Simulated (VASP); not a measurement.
Wanted: the native input for a VASP 6.6.1 run.

```yaml
Task: relaxation of the atoms
Functional: PBEsol
Potentials_or_basis: VASP PAW PBE potentials, release 64 (Rh_pv, Al)
Cutoff: 520 eV
k_mesh: 13 × 9 × 1
Occupations: methfessel-paxton, width 0.1 eV
Spin: no spin polarisation
Dipole_correction: yes
Further_INCAR_settings: ALGO = Normal; EDIFF = 1e-07; IBRION = 2; EDIFFG = -0.01; NSW = 90
```

The structure of AlRh lies in POSCAR:

```
AlRh
1.0
    2.9717100000      0.0000000000      0.0000000000
    0.0000000000      4.2026325400      0.0000000000
    0.0000000000      0.0000000000     16.1012800800
Rh Al
2 2
Direct
    0.0000000000      0.0000000000      0.4347480400
    0.0000000000      0.5000000000      0.5652519600
    0.5000000000      0.5000000000      0.4347480400
    0.5000000000      0.0000000000      0.5652519600
```

The cell was built by a generator and needn't be a form met in nature.

The input as run:

INCAR

```
PREC = Accurate
ENCUT = 520
EDIFF = 1E-7
ISMEAR = 1
SIGMA = 0.1
LREAL = False
LASPH = True
NELM = 120
ALGO = Normal
ISIF = 2
LWAVE = False
LCHARG = False
LDIPOL = True
IDIPOL = 3
DIPOL = 0.5 0.5 0.500
GGA = PS
IBRION = 2
NSW = 90
EDIFFG = -0.01
KPAR = 2
```

KPOINTS

```
Automatic mesh
0
Gamma
  13 9 1
```

Potentials or basis: VASP PAW PBE potentials, release 64 (Rh_pv, Al).

Run with:

```bash
$ cat potpaw_PBE.64/Rh_pv/POTCAR potpaw_PBE.64/Al/POTCAR > POTCAR
$ mpirun -np 2 vasp_std > vasp.out
```

It gave:

```yaml
Energy_gained_by_relaxing: 7.4 meV/atom
Ionic_steps: 5
Largest_force_after_relaxing: 0.004 eV/Å
Band_gap_on_the_k_mesh: none (metal or under the smearing width)
```

Caveat: the PAW data sets were made with another functional, which shifts forces and pressure a little.

It took 4.2 min on 2 MPI ranks on Intel(R) Xeon(R) Platinum 8488C (Sapphire Rapids), with other jobs on the host, peak memory 0.37 GiB a rank.
